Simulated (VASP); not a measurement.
These are optB88-vdW, VASP's PBE PAW potentials (set 64) (plane waves; VASP 6.6.1) values and carry that method's errors.

Input for VASP

KPOINTS:
```
k-points along high-symmetry lines
10
Line-mode
Reciprocal
  0.000000   0.000000   0.000000 ! GAMMA
 -0.000000   0.500000   0.000000 ! M

 -0.000000   0.500000   0.000000 ! M
 -0.333333   0.666667   0.000000 ! K

 -0.333333   0.666667   0.000000 ! K
  0.000000   0.000000   0.000000 ! GAMMA

  0.000000   0.000000   0.000000 ! GAMMA
  0.000000   0.000000   0.500000 ! A

  0.000000   0.000000   0.500000 ! A
 -0.000000   0.500000   0.500000 ! L

 -0.000000   0.500000   0.500000 ! L
 -0.333333   0.666667   0.500000 ! H

 -0.333333   0.666667   0.500000 ! H
  0.000000   0.000000   0.500000 ! A

 -0.000000   0.500000   0.500000 ! L
 -0.000000   0.500000   0.000000 ! M

 -0.333333   0.666667   0.500000 ! H
 -0.333333   0.666667   0.000000 ! K
```

**POSCAR**
```
Ru
1
    1.3624438940    -2.3598222052     0.0000000000
    1.3624438940     2.3598222052    -0.0000000000
    0.0000000000    -0.0000000000     4.2918072861
Ru
2
Direct
  0.3333330000   0.6666670000   0.2500000000
  0.6666670000   0.3333330000   0.7500000000
```

**INCAR**
```
# general
SYSTEM   = Ru
PREC     = Accurate
ENCUT    = 520
LREAL    = .FALSE.
LASPH    = .TRUE.   # aspherical one-centre terms
ICHARG   = 11   # fixed density

# electronic loop
EDIFF    = 1E-7
NELM     = 100
ALGO     = Normal   # blocked Davidson
LMAXMIX  = 4

# smearing
ISMEAR   = 0   # Gaussian
SIGMA    = 0.05

# functional
GGA      = BO
LUSE_VDW = .TRUE.
AGGAC    = 0.0
PARAM1   = 0.1833333333
PARAM2   = 0.22

# output
LWAVE    = .FALSE.
LCHARG   = .FALSE.
LORBIT   = 11
```

POTCAR, in this order: Ru_pv (PBE.64 set). Program: vasp_std. Read from the step before: CHGCAR.

The run wrote:

### OSZICAR
```
       N       E                     dE             d eps       ncg     rms          rms(c)
DAV:   1     0.293066343451E+03    0.29307E+03   -0.18421E+04  3248   0.173E+03
DAV:   2    -0.576893146079E+01   -0.29884E+03   -0.29291E+03  3420   0.495E+02
DAV:   3    -0.121438771213E+02   -0.63749E+01   -0.61254E+01  3468   0.766E+01
DAV:   4    -0.122304506270E+02   -0.86574E-01   -0.85957E-01  4290   0.709E+00
DAV:   5    -0.122315197676E+02   -0.10691E-02   -0.10691E-02  3660   0.714E-01
DAV:   6    -0.122315596822E+02   -0.39915E-04   -0.39915E-04  4684   0.901E-02
DAV:   7    -0.122315600456E+02   -0.36338E-06   -0.36175E-06  3190   0.726E-03
DAV:   8    -0.122315600455E+02    0.14415E-09   -0.21144E-08  2132   0.672E-04
   1 F= -.12231560E+02 E0= -.12229757E+02  d E =-.360650E-02
```

OUTCAR:
```
 val. band max:       12.8282352309   @ k =  -0.3333   0.6667   0.2222

 cond. band min:      12.8788111335   @ k =  -0.0370   0.5185   0.5000



 k-point     1 :       0.0000    0.0000    0.0000
  band No.  band energies     occupation
      1     -31.1438      2.00000
      2     -30.2635      2.00000
      3     -30.2635      2.00000
      4     -30.0976      2.00000
      5     -30.0976      2.00000
      6     -30.0513      2.00000
      7       4.6502      2.00000
      8       6.4123      2.00000
      9       9.9039      2.00000
     10       9.9039      2.00000
     11      10.1197      2.00000
     12      10.5700      2.00000
     13      10.5700      2.00000
     14      11.0387      2.00000
     15      11.0388      2.00000
     16      13.5833      0.00000
     17      13.5833      0.00000
     18      13.9481      0.00000

 k-point     2 :       0.0000    0.0556    0.0000
  band No.  band energies     occupation
      1     -31.1338      2.00000
      2     -30.2844      2.00000
      3     -30.2707      2.00000
      4     -30.1195      2.00000
      5     -30.1004      2.00000
      6     -30.0561      2.00000
      7       4.7633      2.00000
      8       6.4983      2.00000
      9       9.6778      2.00000
     10       9.9941      2.00000
     11      10.3203      2.00000
     12      10.5221      2.00000
     13      10.6529      2.00000
     14      10.9345      2.00000
     15      10.9701      2.00000
     16      12.6590      2.00000
     17      13.6266      0.00000
     18      15.0218      0.00000

 k-point     3 :       0.0000    0.1111    0.0000
  band No.  band energies     occupation
      1     -31.1044      2.00000
      2     -30.3445      2.00000
      3     -30.2910      2.00000
      4     -30.1821      2.00000
      5     -30.1088      2.00000
      6     -30.0704      2.00000
      7       5.0902      2.00000
      8       6.7340      2.00000
      9       9.3441      2.00000
     10      10.2603      2.00000
...
```

The density is held fixed in this step, so its total energy and stress have no physical meaning.

The crystal is Ru in the hcp structure. It was relaxed first. It is a metal: the band edges printed above are only the highest filled and lowest empty levels at the sampled points of the path, and their spacing is no band gap. The occupations, too, are set from these points alone, not from a full mesh.
